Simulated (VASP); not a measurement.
Data:

```xyz
65
Lattice="10.9371 0.0000 0.0000 0.0000 10.9371 0.0000 0.0000 0.0000 10.9371" Properties=species:S:1:pos:R:3 pbc="T T T"
Si     5.4685     0.0000     0.0000
Si     6.8357     1.3671     1.3671
Si     8.2028     2.7343     0.0000
Si     9.5699     4.1014     1.3671
Si     8.2028     0.0000     2.7343
Si     9.5699     1.3671     4.1014
Si     0.0000     0.0000     0.0000
Si     1.3671     1.3671     1.3671
Si     2.7343     2.7343     0.0000
Si     4.1289     4.1063     1.3327
Si     5.4685     5.4685     0.0000
Si     6.8357     6.8357     1.3671
Si     8.2028     8.2028     0.0000
Si     9.5699     9.5699     1.3671
Si     2.7343     0.0000     2.7343
Si     4.1357     1.3778     4.0969
Si     5.4889     2.7838     2.7480
Si     6.7872     4.0651     4.1160
Si     8.2028     5.4685     2.7343
Si     9.5699     6.8357     4.1014
Si     5.4685     0.0000     5.4685
Si     6.8357     1.3671     6.8357
Si     8.2028     2.7343     5.4685
Si     9.5699     4.1014     6.8357
Si     8.2028     0.0000     8.2028
Si     9.5699     1.3671     9.5699
Si     0.0000     5.4685     0.0000
Si     1.3671     6.8357     1.3671
Si     2.7343     8.2028     0.0000
Si     4.1014     9.5699     1.3671
Si     0.0000     2.7343     2.7343
Si     1.3739     4.1025     4.1021
Si     2.7302     5.4729     2.7420
Si     4.0546     6.8053     4.0775
Si     5.4685     8.2028     2.7343
Si     6.8357     9.5699     4.1014
Si     0.0000     0.0000     5.4685
Si     1.3671     1.3671     6.8357
Si     2.6862     2.6951     5.4429
Si     4.1371     4.0521     6.7979
Si     5.4475     5.4726     5.4297
Si     6.8357     6.8357     6.8357
Si     8.2028     8.2028     5.4685
Si     9.5699     9.5699     6.8357
Si     2.7343     0.0000     8.2028
Si     4.1014     1.3671     9.5699
Si     5.4685     2.7343     8.2028
Si     6.8357     4.1014     9.5699
Si     8.2028     5.4685     8.2028
Si     9.5699     6.8357     9.5699
Si     0.0000     8.2028     2.7343
Si     1.3671     9.5699     4.1014
Si     0.0000     5.4685     5.4685
Si     1.3671     6.8357     6.8357
Si     2.7343     8.2028     5.4685
Si     4.1014     9.5699     6.8357
Si     0.0000     2.7343     8.2028
Si     1.3671     4.1014     9.5699
Si     2.7343     5.4685     8.2028
Si     4.1014     6.8357     9.5699
Si     5.4685     8.2028     8.2028
Si     6.8357     9.5699     9.5699
Si     0.0000     8.2028     8.2028
Si     1.3671     9.5699     9.5699
B      4.0795     4.0832     4.1282
```
Cell charge +1.

Computed with PBE GGA, VASP's PBE PAW potentials (set 64) (plane waves; VASP). Run with PREC = Normal, LREAL = Auto, ISYM = 0, NELECT = 258.0, EDIFF = 1E-5, 400 eV cut-off, 1×1×1 Γ-centred mesh, Gaussian smearing of 0.050 eV, potentials Si B.

The cell is charged, with a uniform compensating background. The supercell is sampled at Γ alone, which is coarse: total energies, pressure and levels can be off, energies of defects by several tenths of an eV.

Task: The ions are relaxed. Predict the relaxed structure.

Result: 
```xyz
65
Lattice="10.9371 0.0000 0.0000 0.0000 10.9371 0.0000 0.0000 0.0000 10.9371" Properties=species:S:1:pos:R:3 pbc="T T T"
Si     5.4696    10.9330    10.9315
Si     6.8429     1.3581     1.3584
Si     8.2044     2.7330    10.9320
Si     9.5693     4.1011     1.3600
Si     8.2048    10.9319     2.7325
Si     9.5665     1.3625     4.0998
Si    10.9325    10.9325    10.9325
Si     1.3617     1.3600     1.3554
Si     2.7260     2.7247    10.9215
Si     4.1025     4.1034     1.3310
Si     5.4799     5.4812    10.9199
Si     6.8430     6.8430     1.3584
Si     8.2077     8.2073    10.9341
Si     9.5702     9.5707     1.3643
Si     2.7229    10.9229     2.7194
Si     4.1064     1.3371     4.0916
Si     5.4420     2.7688     2.7569
Si     6.8667     4.1015     4.1000
Si     8.2163     5.4784     2.7235
Si     9.5708     6.8397     4.1004
Si     5.4799    10.9264     5.4775
Si     6.8479     1.3550     6.8442
Si     8.2147     2.7239     5.4796
Si     9.5706     4.1015     6.8384
Si     8.2102    10.9282     8.2097
Si     9.5701     1.3637     9.5703
Si    10.9303     5.4699    10.9288
Si     1.3540     6.8432     1.3555
Si     2.7324     8.2020    10.9310
Si     4.1014     9.5669     1.3584
Si    10.9238     2.7203     2.7203
Si     1.3368     4.1010     4.0944
Si     2.7625     5.4387     2.7538
Si     4.0950     6.8647     4.0954
Si     5.4770     8.2145     2.7229
Si     6.8388     9.5688     4.1001
Si    10.9278    10.9300     5.4680
Si     1.3505     1.3489     6.8511
Si     2.7554     2.7504     5.4370
Si     4.1006     4.0955     6.8575
Si     5.4369     5.4410     5.4312
Si     6.8399     6.8423     6.8434
Si     8.2039     8.2032     5.4684
Si     9.5683     9.5641     6.8405
Si     2.7344    10.9297     8.2065
Si     4.1015     1.3618     9.5664
Si     5.4812     2.7193     8.2109
Si     6.8392     4.1016     9.5661
Si     8.2043     5.4687     8.2034
Si     9.5663     6.8396     9.5674
Si    10.9332     8.2069     2.7325
Si     1.3626     9.5707     4.1005
Si    10.9272     5.4783     5.4778
Si     1.3599     6.8432     6.8415
Si     2.7225     8.2154     5.4768
Si     4.1013     9.5699     6.8362
Si    10.9326     2.7346     8.2068
Si     1.3637     4.1011     9.5682
Si     2.7239     5.4752     8.2087
Si     4.1016     6.8391     9.5633
Si     5.4688     8.2073     8.2043
Si     6.8390     9.5682     9.5711
Si    10.9335     8.2046     8.2073
Si     1.3627     9.5680     9.5710
B      4.0759     4.0798     4.1474
```
Cell charge +1.

Task: How much energy does the relaxation gain?

Result: The energy (σ→0) changes by -3.7 meV/atom, in 10 ionic steps.

The cell is a supercell with a defect, built from Si (diamond): B_i, charge +1. The run is not spin-polarised, so no state with unpaired spins was tried.
